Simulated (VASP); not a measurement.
```xyz
14
Lattice="0.0000 4.0954 4.0954 4.0954 0.0000 4.0954 4.0954 4.0954 0.0000" Properties=species:S:1:pos:R:3 pbc="T T T"
Mn     6.1431     6.1431     6.1431
Mn     4.0954     4.0954     4.0954
Al     3.0716     3.0716     1.0239
Al     3.0716     1.0239     3.0716
Al     1.0239     1.0239     1.0239
Al     1.0239     3.0716     3.0716
O      7.3011     7.3011     7.3011
O      2.9374     5.2534     5.2534
O      4.9851     4.9851     7.3011
O      5.2534     2.9374     5.2534
O      7.3011     4.9851     4.9851
O      2.9374     2.9374     2.9374
O      4.9851     7.3011     4.9851
O      5.2534     5.2534     2.9374
```

The numbers are results of r2SCAN meta-GGA, VASP's PBE PAW potentials (set 64) (plane waves; VASP 6.6.1), not measurements. Settings: LREAL = Auto, 520 eV cut-off, 5×5×5 Γ-centred mesh, tetrahedra with Blöchl corrections, potentials Mn_pv Al O.

The cores are frozen, which limits the accuracy of field gradients. The run has a spin-polarised start. Other spin orders were not tried in this run.

### Question
Give the principal components of the electric field gradient (V/Å²) and the asymmetry η at each nucleus.

### Answer

| atom | Vxx | Vyy | Vzz | η |
|---|---|---|---|---|
| Mn1 | 0.0 | 0.0 | 0.0 | - |
| Mn2 | 0.0 | 0.0 | 0.0 | - |
| Al3 | 6.5 | 6.5 | -13.0 | 0.00 |
| Al4 | 6.5 | 6.5 | -13.0 | 0.00 |
| Al5 | 6.5 | 6.5 | -13.0 | 0.00 |
| Al6 | 6.5 | 6.5 | -13.0 | 0.00 |
| O7 | 5.6 | 5.6 | -11.1 | 0.00 |
| O8 | 5.6 | 5.6 | -11.1 | 0.00 |
| O9 | 5.6 | 5.6 | -11.1 | 0.00 |
| O10 | 5.6 | 5.6 | -11.1 | 0.00 |
| O11 | 5.6 | 5.6 | -11.1 | 0.00 |
| O12 | 5.6 | 5.6 | -11.1 | 0.00 |
| O13 | 5.6 | 5.6 | -11.1 | 0.00 |
| O14 | 5.6 | 5.6 | -11.1 | 0.00 |

The structure comes from a computed database's MnAl2O4 entry (Fd-3m); how it stands against other phases isn't given here. It was relaxed first.
